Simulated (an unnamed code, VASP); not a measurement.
# CF in two plane-wave programs

One calculation is typed for both programs; each brings its own data sets. How far apart do they land? The structure shown is the end of the unnamed-code relaxation below.

Calculated with the unnamed code; plane waves, with VASP 6.6.1 beside it; PBEsol with D3(BJ).

### Step 1. The starting structure

The cell holds 8 atoms: 4 C and 4 F. Cell: a = 2.578 Å, b = 2.578 Å, c = 45.600 Å, α = 90.0°, β = 90.0°, γ = 120.0°. Vacuum lies along c.

### Step 2. The unnamed code: relaxation, PBEsol with D3(BJ)

The unnamed code runs on its PAW soft_1 files.

This run makes the geometry at which the two programs are then compared.

input.yaml

```yaml
crystal:
  lattice:
    - [2.61, 0.0, 0.0]
    - [-1.305, 2.2603263039, 0.0]
    - [0.0, 0.0, 45.6]
  atoms:
    - { symbol: C, position: [0.3333333333, 0.6666666667, 0.4401315789] }
    - { symbol: C, position: [0.6666666667, 0.3333333333, 0.4291666667] }
    - { symbol: F, position: [0.3333333333, 0.6666666667, 0.4703947368] }
    - { symbol: F, position: [0.6666666667, 0.3333333333, 0.3989035087] }
    - { symbol: C, position: [0.0, 0.0, 0.5708333333] }
    - { symbol: C, position: [0.6666666667, 0.3333333333, 0.5598684211] }
    - { symbol: F, position: [0.0, 0.0, 0.6010964913] }
    - { symbol: F, position: [0.6666666667, 0.3333333333, 0.5296052632] }
  periodic: [true, true, false]
kpoints:
  mp_grid: { grid: [9, 9, 1] }
hamiltonian:
  xc: pbesol
  dispersion: d3bj
  pseudopotentials: { kind: paw, paw: { folder: soft_1 }, xc_functional: pbe }
scf:
  occupations: { method: fermi_dirac, width: 0.02 }
relax:
  f_tol: 0.01
  max_steps: 100
  cell: {}
output:
  write_density: true
  write_potential: true
  elf: true
  volumetric_format: npy
```

Launch:

```console
dft run input.yaml --threads 4 --pin off --max-ram 17510MiB --backend cpu --events-out ev --progress --plain --runs-dir out
```

Numbers of over 12 decimals in the logs are rounded to 6 here.

The log of the run:

```text
Engine: dft, aarch64-unknown-linux-gnu
Pseudopotentials: kind: paw
Pseudopotential: C, paw, valence charge 4, recommended cutoff 420 eV (normal), soft_1/C.paw
Pseudopotential: F, paw, valence charge 7, recommended cutoff 420 eV (normal), soft_1/F.paw
Functional definition: PBEsol
  exchange = pbesol_x
  correlation = pbesol_c
Crystal: 8 atoms, lattice volume = 269.015 Å³
Basis set: ecut = 420 eV, 5391 PW (Γ), exchange–correlation on 36×36×640 points (8 copies of the dense FFT grid, shifted against one another)
Bands: 30, of which v1, the nominal top of the filled ones, is band 22 counted from 1 (21 counted from 0)
Symmetry: 6 space group operations
Space group: P3m1 (ITA 156), of the structure as read, at distance tolerance 6.5e-5 Å
k-points: 12 of 81 (time reversal used)
Non-local potential: C, projectors of the file, l = 0: 2, l = 1: 2, l = 2: 1
Non-local potential: F, projectors of the file, l = 0: 2, l = 1: 2, l = 2: 1
PAW form: soft (Blöchl's): semilocal exchange-correlation on the pseudo side does not see the compensation charge
PAW frozen core: C, regenerated for the run's functional, and the local potential with it (the file was generated under x = pbe(κ = 0.804, μ = 0.219515), c = pbe(β = 0.066725))
PAW frozen core: F, regenerated for the run's functional, and the local potential with it (the file was generated under x = pbe(κ = 0.804, μ = 0.219515), c = pbe(β = 0.066725))
PAW one-centre angular grid: C, 110 points (default); XC on 64 Gauss nodes
PAW one-centre angular grid: F, 110 points (default); XC on 64 Gauss nodes
Initial density: superposition of atomic densities (neutral atoms: chi_scale 0, normalization atom)
Initial wavefunctions: pseudopotential atomic-orbital guess
Functional: x = pbesol(κ = 0.804, μ = 0.123457), c = pbesol(β = 0.046)
SCF iter   1: F=—  HF=-4186.275125 eV  |F-HF|=—  |Δ(HF+E_count)|=         —  Δρ=6.16e-2  dr2=4.44e0  ethr=3.10e-3  ⟨swp⟩=11.6  Hψ=2498  notcnv=0
preconditioner: auto → Resta (q_TF=auto, 2.018 Å⁻¹)  ε∞=1.7  [insulator: Δε(μ)=3.477 eV  Ē_g=18.574 eV  σ=0.020 eV  W_gap=1.00  n_scr=28 (ndim 8)  ℏωp=15.0 eV  f_vac=0.738  D(μ)=0.00/eV (n_scr^D=0)  ε∞_Penn≈1.7  vacuum switching on, ρ_ref=2.5e-2 e/Å³]
SCF iter   2: F=—  HF=-4185.092944 eV  |F-HF|=—  |Δ(HF+E_count)|=    1.18e0  Δρ=2.92e-2  dr2=8.18e-1  ethr=3.10e-3  ⟨swp⟩=2.7  Hψ=818  notcnv=0  defer=38
SCF iter   3: F=—  HF=-4184.923792 eV  |F-HF|=—  |Δ(HF+E_count)|=   1.69e-1  Δρ=1.17e-2  dr2=2.21e-1  ethr=1.86e-3  ⟨swp⟩=3.6  Hψ=790  notcnv=0  defer=40
SCF iter   4: F=—  HF=-4184.878283 eV  |F-HF|=—  |Δ(HF+E_count)|=   4.55e-2  Δρ=1.46e-3  dr2=2.29e-3  ethr=5.02e-4  ⟨swp⟩=3.2  Hψ=797  notcnv=0  defer=40
SCF iter   5: F=—  HF=-4184.878221 eV  |F-HF|=—  |Δ(HF+E_count)|=   6.18e-5  Δρ=3.21e-4  dr2=1.77e-4  ethr=5.21e-6  ⟨swp⟩=3.8  Hψ=986  notcnv=0  defer=40
SCF iter   6: F=—  HF=-4184.878217 eV  |F-HF|=—  |Δ(HF+E_count)|=   4.55e-6  Δρ=1.83e-4  dr2=1.07e-4  ethr=4.02e-7  ⟨swp⟩=3.3  Hψ=726  notcnv=0  defer=40
SCF iter   7: F=—  HF=-4184.878201 eV  |F-HF|=—  |Δ(HF+E_count)|=   1.59e-5  Δρ=3.77e-5  dr2=1.50e-6  ethr=2.42e-7  ⟨swp⟩=2.7  Hψ=534  notcnv=0  defer=40
SCF iter   8: F=—  HF=-4184.878281 eV  |F-HF|=—  |Δ(HF+E_count)|=   8.03e-5  Δρ=1.14e-5  dr2=1.31e-7  ethr=3.41e-9  ⟨swp⟩=3.3  Hψ=791  notcnv=0  defer=40
SCF iter   9: F=-4184.878281 eV  HF=-4184.878281 eV  |F-HF|=2.95e-9  |Δ(HF+E_count)|=   9.25e-8  Δρ=3.24e-6  dr2=1.51e-8  ethr=2.27e-10  ⟨swp⟩=12.8  Hψ=3187  notcnv=0
SCF 1 converged in 9 iterations: F = -4184.878281 eV  dr2 = 1.51e-8
  greatest PAW one-centre occupation: 0.933 electrons in one spin orbital (limit 2), on the F atom at site 2 (counted from 0), in its partial waves of l = 0
relax step   1: F+E_penalty+E_count = -4184.87828108 eV  Δ(F+E_penalty+E_count) = +0.000e0 eV  max|allowed force component| = 7.385e-1 eV/Å  Δτ_max = 0.0000 Å  P = -6.776 N/m  Ω = 269.015 Å³  fix = [c, alpha, beta]  reactions: c -0.000 N/m  (9 SCF iters, dr2 threshold 1.00e-7 eV, accepted)
[...]
relax step   8: F+E_penalty+E_count = -4184.93994851 eV  Δ(F+E_penalty+E_count) = +2.745e-6 eV  max|allowed force component| = 1.480e-4 eV/Å  Δτ_max = 0.0007 Å  P = +0.000 N/m  Ω = 262.358 Å³  energy of the carried Pulay correction = +3.586e-4 eV  fix = [c, alpha, beta]  reactions: c +0.000 N/m  (5 SCF iters, dr2 threshold 7.59e-9 eV, accepted)
[...]
relax step   9: F+E_penalty+E_count = -4184.93963318 eV  Δ(F+E_penalty+E_count) = +3.153e-4 eV  max|allowed force component| = 1.328e-4 eV/Å  Δτ_max = 0.0000 Å  P = -0.006 N/m  Ω = 262.358 Å³  fix = [c, alpha, beta]  reactions: c -0.000 N/m  stress off target by 5.75e-3 N/m on what of the cell is left free  SCF on the basis re-selected at this cell (its energy is not comparable with the rows above)  (5 SCF iters)
basis re-selected at this cell: Δ(F+E_penalty+E_count) = +3.153e-4 eV, ΔP = -0.006 N/m vs the last step (what re-selecting the basis moved, of the pressure what is left beyond the Pulay correction that the steps carried, after the strain that the cell walked since its last selection, with what the two solves' SCF thresholds leave and, on support functions, any second-order correction that the steps lacked; it is no m [...]
WARN: The output density's exchange-correlation potential varies sharply where the density is thin. Do not read a vacuum level from v_tot or v_xc, or from such a field of the output density. On a cell that repeats whose density bears no net charge and no dipole along the vacuum's axis use v_es (v_loc + v_h of the components); under efield.dipole_correction with no amplitude use v_es + v_field, which holds any externa [...]
SCF converged after 5 iterations
Free energy (F): -4184.939633 eV
Harris-Foulkes:  -4184.939633 eV  (|F-HF|=2.18e-10)
Internal energy: -4184.939633 eV  (E = F + TS)
E sigma→0 (E₀):  -4184.939633 eV
Fermi energy:    -6.080576 eV
--- Per-component energies (eV) ---
  E_band       = -766.015219
  E_kinetic    = 1138.645317
  E_local      = -236645.191807  (includes V_loc(G=0)·N_el)
  E_nonlocal   = 441.848136
  E_hartree    = 117618.978771
  E_xc         = -487.863642
  E_vxc        = -619.635307  (∫ρ·V_xc dr)
  E_paw        = -1174.958391  (= ΣΔE_a)
  E_vpaw       = -319.642572  (= ΣTr[D̂ρ^β])
  E_aug_tail   = 0.002750  (compensation charges beyond the density's cutoff)
  E_ewald      = 114923.731704
  E_disp       = -0.386644  (pairwise vdW)
  E_core_change = 0.254173  (= ΣΔE_core)
  E_smearing   = -0.000000  (= −TS)
  E_closure    = 0.000000  (closes the sum)
  Σ components = -4184.939633   (vs F -4184.939633, Δ=0.00e0)
--- Forces (eV/Å), atoms counted from 1 ---
  atom   1  C      0.00000000     0.00000000     0.00003064
  atom   2  C      0.00000000    -0.00000000     0.00000718
  atom   3  F      0.00000000    -0.00000000    -0.00002485
  atom   4  F     -0.00000000     0.00000000     0.00006751
  atom   5  C      0.00000000    -0.00000000     0.00001162
  atom   6  C      0.00000000     0.00000000     0.00007726
  atom   7  F     -0.00000000     0.00000000    -0.00013267
  atom   8  F      0.00000000    -0.00000000    -0.00003529
  max |Σ_I F_I| component: 1.39e-6 eV/Å
--- 2D stress c σ (N/m, compression-positive) ---
       -0.005746      -0.000000      -0.000000
       -0.000000      -0.005746       0.000000
       -0.000000       0.000000      -0.000000
  P = ½ c Tr σ = -0.0057 N/m
--- Band table (eV; the first three rows and the last of 12) ---
  k-point 0: bands = [... 18 lower, -7.5772, -7.5772, -7.5696, -7.5696, -4.6159, -4.3304, -0.1663, -0.1572, ... 4 higher]
  k-point 1: bands = [... 18 lower, -8.3585, -8.3509, -7.8683, -7.8576, -3.9999, -3.7224, -0.0807 (-0.0808°), -0.0513 (-0.0514°), ... 4 higher]
  k-point 2: bands = [... 18 lower, -9.7981, -9.7661, -8.4017, -8.3840, -3.0751, -2.8990, 0.1567 (0.1567°), 0.2926 (0.2927°), ... 4 higher]
  k-point 11: bands = [... 18 lower, -11.3862, -11.3441, -10.7232, -10.7220, 1.3839, 1.4111, 1.4153, 1.4447, ... 4 higher]
  ° read free of the cell's end (the report's vacuum.weakly_bound_levels)
--- Relaxed structure (7 steps of the walk, 7 accepted, 2 SCFs on fresh bases) ---
  F+E_penalty+E_count = -4184.93963318 eV   max|allowed force component| = 1.328e-4 eV/Å   (the final SCF, on the basis selected at the relaxed cell)
  cell:  # Å, volume = 262.3576 Å³
    - [2.577503, 0.0, 0]
    - [-1.288751, 2.232183, 0]
    - [0, 0, 45.6]
  atoms:
    - { symbol: C, position: [0.333333, 0.666667, 0.441096] }
    - { symbol: C, position: [0.666667, 0.333333, 0.430279] }
    - { symbol: F, position: [0.333333, 0.666667, 0.470991] }
    - { symbol: F, position: [0.666667, 0.333333, 0.400378] }
    - { symbol: C, position: [-2.5621499303471103e-17, -1.8503717076008903e-17, 0.569721] }
    - { symbol: C, position: [0.666667, 0.333333, 0.558904] }
    - { symbol: F, position: [-2.643119887502212e-17, -1.8503717076008893e-17, 0.599622] }
    - { symbol: F, position: [0.666667, 0.333333, 0.529009] }
```

It took 18 s on 4 threads of Arm Neoverse V2, shared host; peak memory 0.56 GiB.

Reading the cycles: dr2 is the Hartree energy of the density residual (eV), the measure of convergence; HF is the Harris–Foulkes estimate of the energy, which meets the free energy F at convergence.

### Step 3. VASP: single point, PBEsol with D3(BJ)

The same cell, functional, mesh and smearing now go to VASP, with its own data sets.

Lines of VASP's logs that name or quote its potential files are left out.

INCAR

```
SYSTEM = CF
PREC = Accurate
ENCUT = 520
EDIFF = 1E-06
NELM = 120
ISMEAR = -1
SIGMA = 0.02
LREAL = .FALSE.
ALGO = Normal
GGA = PS
IVDW = 12
NBANDS = 30
LORBIT = 11
LWAVE = .FALSE.
LCHARG = .FALSE.
ISIF = 2
LDIPOL = .TRUE.
IDIPOL = 3
DIPOL = 0.5 0.5 0.5
LVHAR = .TRUE.
LASPH = .TRUE.
GGA_COMPAT = .FALSE.
EFERMI = MIDGAP
NELMDL = -8
KPAR = 2
```

POSCAR

```
CF
1.0
    2.5775026077      0.0000000000      0.0000000000
   -1.2887513039      2.2321827366      0.0000000000
    0.0000000000      0.0000000000     45.6000000000
C F
4 4
Direct
    0.3333333333      0.6666666667      0.4410959712
    0.6666666667      0.3333333333      0.4302791612
    0.0000000000      0.0000000000      0.5697207860
    0.6666666667      0.3333333333      0.5589039696
    0.3333333333      0.6666666667      0.4709909496
    0.6666666667      0.3333333333      0.4003775398
    0.0000000000      0.0000000000      0.5996224343
    0.6666666667      0.3333333333      0.5290091884
```

KPOINTS

```
Automatic mesh
0
Gamma
9 9 1
0 0 0
```

The projector-augmented-wave data sets are C and F (PBE family, release 64).

Launch:

```console
mpirun -np 2 vasp_std
```

The log of the run:

```text
[banner, memory and clock lines left out]
running    2 mpi-ranks, on    1 nodes
 distrk:  each k-point on    1 cores,    2 groups
 distr:  one band on    1 cores,    1 groups

 POSCAR found type information on POSCAR C F
 POSCAR found :  2 types and       8 ions
|                                                                             |
|               ----> ADVICE to this user running VASP <----                  |
|                                                                             |
|     You enforced a specific xc type in the INCAR file but a different       |
|     [... a line on the potential file left out ...]
|     I HOPE YOU KNOW WHAT YOU ARE DOING!                                     |
|                                                                             |

 LDA part: xc-table for (Slater+PW92), standard interpolation
 POSCAR, INCAR and KPOINTS ok, starting setup
 FFT: planning ... GRIDC
 FFT: planning ... GRID_SOFT
 FFT: planning ... GRID
 WAVECAR not read
 entering main loop
       N       E                     dE             d eps       ncg     rms          rms(c)
DAV:   1     0.429805213840E+03    0.42981E+03   -0.19981E+04   800   0.119E+03
DAV:   2    -0.804085369122E+01   -0.43785E+03   -0.41202E+03  1038   0.305E+02
DAV:   3    -0.545036020385E+02   -0.46463E+02   -0.46310E+02   940   0.114E+02
DAV:   4    -0.551249509971E+02   -0.62135E+00   -0.61952E+00   950   0.153E+01
DAV:   5    -0.551356369986E+02   -0.10686E-01   -0.10659E-01   952   0.186E+00
DAV:   6    -0.551359881238E+02   -0.35113E-03   -0.35084E-03   936   0.313E-01
DAV:   7    -0.551360041219E+02   -0.15998E-04   -0.15992E-04   996   0.579E-02
DAV:   8    -0.551360046806E+02   -0.55874E-06   -0.55842E-06   878   0.100E-02    0.110E+01
DAV:   9    -0.536524104266E+02    0.14836E+01   -0.23690E+00   822   0.119E+01    0.610E+00
DAV:  10    -0.533356788459E+02    0.31673E+00   -0.67325E-01   882   0.568E+00    0.190E+00
DAV:  11    -0.533338218900E+02    0.18570E-02   -0.10807E-01   958   0.244E+00    0.443E-01
DAV:  12    -0.533324446934E+02    0.13772E-02   -0.14464E-02   884   0.113E+00    0.215E-01
DAV:  13    -0.533321693444E+02    0.27535E-03   -0.39724E-03   910   0.445E-01    0.367E-02
DAV:  14    -0.533321791576E+02   -0.98132E-05   -0.18233E-04   932   0.977E-02    0.157E-02
DAV:  15    -0.533322047174E+02   -0.25560E-04   -0.12896E-05   920   0.275E-02    0.579E-03
DAV:  16    -0.533322133645E+02   -0.86471E-05   -0.27473E-06   904   0.126E-02    0.220E-03
DAV:  17    -0.533322207101E+02   -0.73456E-05   -0.51415E-07   660   0.729E-03    0.105E-03
DAV:  18    -0.533322245807E+02   -0.38707E-05   -0.92624E-08   610   0.337E-03    0.621E-04
DAV:  19    -0.533322315422E+02   -0.69615E-05   -0.13878E-07   662   0.259E-03    0.360E-04
DAV:  20    -0.533322364530E+02   -0.49107E-05   -0.63197E-08   658   0.106E-03    0.285E-04
DAV:  21    -0.533322407729E+02   -0.43200E-05   -0.68393E-08   668   0.116E-03    0.196E-04
DAV:  22    -0.533322421736E+02   -0.14007E-05   -0.20193E-08   658   0.947E-04    0.146E-04
DAV:  23    -0.533322425896E+02   -0.41600E-06   -0.51995E-09   578   0.413E-04
   1 F= -.53718893E+02 E0= -.53718893E+02  d E =0.000000E+00
```

(Continued in part 2 of 2.)

[Lines on the potential files, build, host, timing and source positions are cut from VASP's logs without a mark.]

[Logs are printed without paths, hosts, clocks, repeated set-up lines and the standing remarks that a program may print on its own settings, such as how far it seeks lower states.]

[Hosts, paths, dates, database ids (printed as entryN), source tags and the programs' standing remarks are cut or masked in the printed files.]

[VASP runs that did not converge can be left out without a line of their own.]
